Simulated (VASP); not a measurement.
Method: PBEsol GGA, VASP's PBE PAW potentials (set 64) (plane waves; VASP).

The input files of a VASP run:

**KPOINTS**
```
Automatic mesh
0
gamma
 3 3 3
0.5 0.5 0.5
```

**INCAR**
```
# general
SYSTEM   =  SnTe
PREC     =  Accurate
ENCUT    =  300
LREAL    =  .FALSE.
LASPH    =  .TRUE.

# electronic loop
EDIFF    =  1E-6
NELM     =  100   # most electronic steps
ALGO     =  Normal
LMAXMIX  =  4   # l cut-off of mixed one-centre charges

# smearing
ISMEAR   =  1   # Methfessel-Paxton
SIGMA    =  0.1   # width (eV)

# functional
GGA      =  PS   # PBEsol

# ions
ISIF     =  2   # forces and stress, cell fixed

# output
LWAVE    =  .FALSE.
LCHARG   =  .FALSE.
```

### POSCAR
```
SnTe
3.1858150
  0.0000000000   1.0000000000   1.0000000000
  1.0000000000   0.0000000000   1.0000000000
  1.0000000000   1.0000000000   0.0000000000
Sn Te
1 1
Cartesian
  0.0011830000   0.0075890000   0.0154960000
  0.9988170000   0.9924110000   0.9845040000
```

POTCAR, in this order: Sn_d Te (PBE.64 set). Program: vasp_std.

Output

OSZICAR:
```
       N       E                     dE             d eps       ncg     rms          rms(c)
DAV:   1     0.100949785820E+03    0.10095E+03   -0.73807E+03  1574   0.113E+03
DAV:   2    -0.725178462722E+00   -0.10167E+03   -0.10006E+03  1772   0.287E+02
DAV:   3    -0.814492386301E+01   -0.74197E+01   -0.73700E+01  1970   0.817E+01
DAV:   4    -0.831026804467E+01   -0.16534E+00   -0.16532E+00  1872   0.134E+01
DAV:   5    -0.831610097631E+01   -0.58329E-02   -0.58329E-02  2066   0.219E+00    0.425E+00
DAV:   6    -0.825240626899E+01    0.63695E-01   -0.14538E-01  1982   0.313E+00    0.278E+00
DAV:   7    -0.824916236276E+01    0.32439E-02   -0.51650E-02  1942   0.146E+00    0.797E-01
DAV:   8    -0.824862808970E+01    0.53427E-03   -0.68943E-03  1856   0.780E-01    0.165E-01
DAV:   9    -0.824867005923E+01   -0.41970E-04   -0.50053E-04  1900   0.213E-01    0.324E-02
DAV:  10    -0.824866289680E+01    0.71624E-05   -0.50441E-05  1832   0.645E-02    0.221E-02
DAV:  11    -0.824866397699E+01   -0.10802E-05   -0.18738E-05  1912   0.369E-02    0.177E-02
DAV:  12    -0.824866366086E+01    0.31613E-06   -0.15527E-06  1192   0.942E-03
   1 F= -.82486637E+01 E0= -.82486749E+01  d E =0.336934E-04
```

OUTCAR:
```
------------------------ aborting loop because EDIFF is reached ----------------------------------------
  FORCE on cell =-STRESS in cart. coord.  units (eV):
  Direction    XX          YY          ZZ          XY          YZ          ZX
  --------------------------------------------------------------------------------------
  Total       -0.8105492     -0.7951425     -0.7419156      0.0025116      0.0241367      0.0039645
  in kB      -20.0816005    -19.6998954    -18.3811818      0.0622259      0.5979935      0.0982205
  external PRESSURE =     -19.3875592 kB  Pullay stress =       0.0000000 kB
  volume of cell :       64.67
      direct lattice vectors                 reciprocal lattice vectors
     0.000000000  3.185815000  3.185815000    -0.156945711  0.156945711  0.156945711
     3.185815000  0.000000000  3.185815000     0.156945711 -0.156945711  0.156945711
     3.185815000  3.185815000  0.000000000     0.156945711  0.156945711 -0.156945711
 POSITION                                       TOTAL-FORCE (eV/Angst)
 -----------------------------------------------------------------------------------
      3.18958      3.20999      0.04937         0.004670      0.019304      0.103399
      3.18205      3.16164      3.13645        -0.004670     -0.019304     -0.103399
 -----------------------------------------------------------------------------------
    total drift:                               -0.000096     -0.000353      0.000134
  FREE ENERGIE OF THE ION-ELECTRON SYSTEM (eV)
  ---------------------------------------------------
  free  energy   TOTEN  =        -8.2486636609 eV

  energy  without entropy=       -8.2486973543  energy(sigma->0) =       -8.24867489
```
(Selected blocks of OUTCAR.)

File OUTCAR:
```
 val. band max:        6.3281060966   @ k =   0.0000   0.0000   0.5000

 cond. band min:       6.4322093284   @ k =   0.0000   0.0000   0.5000


 Fermi energy:         6.3802590500

 k-point     1 :       0.1667    0.1667    0.1667
  band No.  band energies     occupation
      1     -15.3710      2.00000
      2     -15.3706      2.00000
      3     -15.3634      2.00000
      4     -15.3627      2.00000
      5     -15.3621      2.00000
      6      -5.9816      2.00000
      7       0.5613      2.00000
      8       4.3612      2.00000
      9       4.3945      2.00000
     10       4.9902      2.00000
     11       8.6004      0.00000
     12       8.6442      0.00000
     13       8.6949      0.00000
     14      11.1421      0.00000

 k-point     2 :       0.1667    0.0000    0.0000
  band No.  band energies     occupation
      1     -15.3710      2.00000
      2     -15.3706      2.00000
      3     -15.3634      2.00000
      4     -15.3627      2.00000
      5     -15.3621      2.00000
      6      -5.9814      2.00000
      7       0.5596      2.00000
      8       4.3613      2.00000
      9       4.3967      2.00000
     10       4.9889      2.00000
     11       8.5940      0.00000
     12       8.6505      0.00000
     13       8.7002      0.00000
     14      11.1373      0.00000

 k-point     3 :       0.0000    0.0000   -0.1667
  band No.  band energies     occupation
      1     -15.3709      2.00000
      2     -15.3706      2.00000
      3     -15.3637      2.00000
      4     -15.3624      2.00000
      5     -15.3622      2.00000
      6      -5.9804      2.00000
      7       0.5528      2.00000
      8       4.3769      2.00000
      9       4.3904      2.00000
     10       4.9841      2.00000
     11       8.5904      0.00000
     12       8.6448      0.00000
     13       8.7297      0.00000
     14      11.1181      0.00000

 k-point     4 :       0.0000    0.1667    0.0000
  band No.  band energies     occupation
...
```

At this cut-off the stress carries a Pulay error, which pulls relaxed volumes low.  Unless said otherwise, spin-orbit coupling is left out, though it shifts the bands of the heavy elements here.

The structure comes from a computed database's SnTe entry; how it stands against other phases isn't given here. The cell was not relaxed at this level, atoms are displaced from their ideal sites. The k-mesh is coarse (spacing up to 0.57 per Å, 2π included), so the numbers may not be converged in it. The run is one of a series of settings (KPOINTS 3×3×3 Γ-centred mesh shifted by (0.5, 0.5, 0.5) against the base run), some of them coarse on purpose.
